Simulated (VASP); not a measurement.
# A VASP 6.6.1 single-point calculation on InAs

INCAR

```
LASPH = .TRUE.
NBANDS = 16
GGA = PE
ALGO = Damped
IBRION = -1
ENCUT = 520
NELM = 90
ISIF = 2
NSW = 0
TIME = 4
LCHARG = .FALSE.
LREAL = .FALSE.
SIGMA = 0.02
ISMEAR = -1
EDIFF = 1E-7
PREC = Accurate
LWAVE = .FALSE.
```

KPOINTS

```
KPOINTS created by Atomic Simulation Environment
0
Gamma
8 8 8
0 0 0
```

POSCAR

```
In As
 1.0000000000000000
     0.0000000000000000    3.0545904709000000    3.0698634232000002
     3.0545904709000000    0.0000000000000000    3.0698634232000002
     3.0545904709000000    3.0545904709000000    0.0000000000000000
 In  As
   1   1
Cartesian
  0.0000000000000000  0.0000000000000000  0.0000000000000000
  1.5272952354500000  1.5272952354500000  1.5349317115999996
```

The recommended PBE PAW datasets give the neutral cell 18 valence electrons.

Command

```
mpirun -np 1 vasp_std
```

OSZICAR

```
N       E                     dE             d eps       ncg     rms           ort
DAV:   1     0.179030391108E+03    0.17903E+03   -0.81355E+03   944   0.139E+03
DAV:   2     0.466010491588E+02   -0.13243E+03   -0.12747E+03   944   0.342E+02
DAV:   3     0.532422468938E+01   -0.41277E+02   -0.39956E+02   944   0.177E+02
DAV:   4    -0.449741839572E+01   -0.98216E+01   -0.96987E+01   944   0.987E+01
DAV:   5    -0.774372172126E+01   -0.32463E+01   -0.32222E+01   944   0.451E+01
SDA:   6    -0.725812619716E+01    0.48560E+00   -0.54418E+01   944   0.136E+01   0.000E+00
DMP:   7     0.108815842780E+02    0.18140E+02   -0.34611E+03   944   0.849E+02  -0.945E+01
DMP:   8     0.800949859485E+03    0.79007E+03   -0.19684E+05   944   0.489E+04  -0.199E+03
DMP:   9     0.432921458451E+03   -0.36803E+03   -0.19578E+04   944   0.472E+03  -0.101E+03
DMP:  10     0.101532635487E+04    0.58240E+03   -0.11604E+05   944   0.288E+04  -0.148E+03
...
DMP:  82     0.647759906565E+03    0.23115E+02    0.20143E+05   944  -0.433E+04   0.410E+04
DMP:  83     0.631575191555E+03   -0.16185E+02   -0.16782E+04   944   0.407E+03  -0.728E+02
DMP:  84     0.652958105607E+03    0.21383E+02    0.69249E+05   944  -0.150E+05   0.135E+05
DMP:  85     0.635542513044E+03   -0.17416E+02   -0.84887E+04   944   0.189E+04  -0.137E+04
DMP:  86     0.651758677924E+03    0.16216E+02    0.46499E+05   944  -0.101E+05   0.918E+04
DMP:  87     0.638841865083E+03   -0.12917E+02   -0.15878E+05   944   0.349E+04  -0.279E+04
DMP:  88     0.648283459318E+03    0.94416E+01   -0.20575E+06   944   0.447E+05  -0.392E+05
DMP:  89     0.640132831083E+03   -0.81506E+01    0.71798E+05   944  -0.155E+05   0.140E+05
DMP:  90     0.647580678234E+03    0.74478E+01    0.57000E+06   944  -0.124E+06   0.110E+06
   1 F= 0.64758068E+03 E0= 0.64758085E+03  d E =-.351064E-03
```

Standard output (part)

```
POSCAR found type information on POSCAR InAs
 POSCAR found :  2 types and       2 ions
 LDA part: xc-table for (Slater+PW92), standard interpolation
 POSCAR, INCAR and KPOINTS ok, starting setup
 WAVECAR not read
 entering main loop
 final diagonalization occupied
|     The electronic self-consistency was not achieved in the given           |
|     number of steps (NELM). The forces and other quantities evaluated       |
|     might not be reliable so examine the results carefully. If you find     |
|     spurious results, we suggest increasing NELM, if you were close to      |
|     convergence or switching to a different ALGO or adjusting the           |
|     density mixing parameters otherwise.                                    |
```

It didn't converge.

**Question.** Why shouldn't this run be trusted?

**Answer.** Damping step far too long. It didn't converge.

The VASP run behind this (2 atoms in its input) lasted 2.3 min of wall time on one MPI rank of Intel Xeon Platinum 8488C. The host was shared, so the time is rough.
